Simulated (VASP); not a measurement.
Level of theory: PBE GGA, VASP's PBE PAW potentials (set 64) (plane waves; VASP).

The input files of a VASP run:

### INCAR
```
SYSTEM = MnAs
PREC = Accurate
ENCUT = 480
EDIFF = 1E-7
NELM = 100
ALGO = Normal
LREAL = .FALSE.
LASPH = .TRUE.
ISMEAR = 1
SIGMA = 0.1
GGA = PE
LMAXMIX = 4
ISPIN = 2
MAGMOM = 2.9 2.9 -0.1 -0.1
LORBIT = 10
LWAVE = .FALSE.
LCHARG = .FALSE.
ISIF = 2
```

POSCAR:
```
MnAs
1
    1.8231376028    -3.1577664851     0.0000000000
    1.8231376028     3.1577664851     0.0000000000
    0.0000000000     0.0000000000     5.4965676819
Mn As
2 2
Direct
  0.0000000000   0.0000000000   0.5000000000
  0.0000000000   0.0000000000   0.0000000000
  0.3333330000   0.6666670000   0.2500000000
  0.6666670000   0.3333330000   0.7681931718
```

File KPOINTS:
```
Regular mesh
0
G
 10 10 6
0 0 0
```

POTCAR, in this order: Mn_pv As (PBE.64 set). Program: vasp_std.

What does the run give for the energy per atom (σ→0), cell moment, largest force, band gap (on the k-mesh)?

- energy per atom (σ→0) = -7.060 eV/atom
- cell moment = 5.59 μB
- band gap (on the k-mesh) = none (metal, semimetal or under 0.01 eV)
- largest force = 0.635 eV/Å

OSZICAR:
```
...
DAV:  13    -0.282408396262E+02   -0.29423E-05   -0.12274E-03  8746   0.313E-01    0.112E-01
DAV:  14    -0.282408618430E+02   -0.22217E-04   -0.13534E-04  7693   0.101E-01    0.428E-02
DAV:  15    -0.282408612817E+02    0.56125E-06   -0.21870E-05  8410   0.392E-02    0.217E-02
DAV:  16    -0.282408590196E+02    0.22621E-05   -0.94139E-06  7965   0.271E-02    0.553E-03
DAV:  17    -0.282408580274E+02    0.99225E-06   -0.94176E-07  7324   0.785E-03    0.249E-03
DAV:  18    -0.282408574143E+02    0.61306E-06   -0.12685E-07  3880   0.305E-03    0.978E-04
DAV:  19    -0.282408573567E+02    0.57646E-07   -0.26807E-08  3758   0.116E-03
   1 F= -.28240857E+02 E0= -.28241054E+02  d E =0.591037E-03  mag=     5.5930
```

The compound is MnAs in the NiAs type structure. This cell was strained or had an atom moved on purpose.
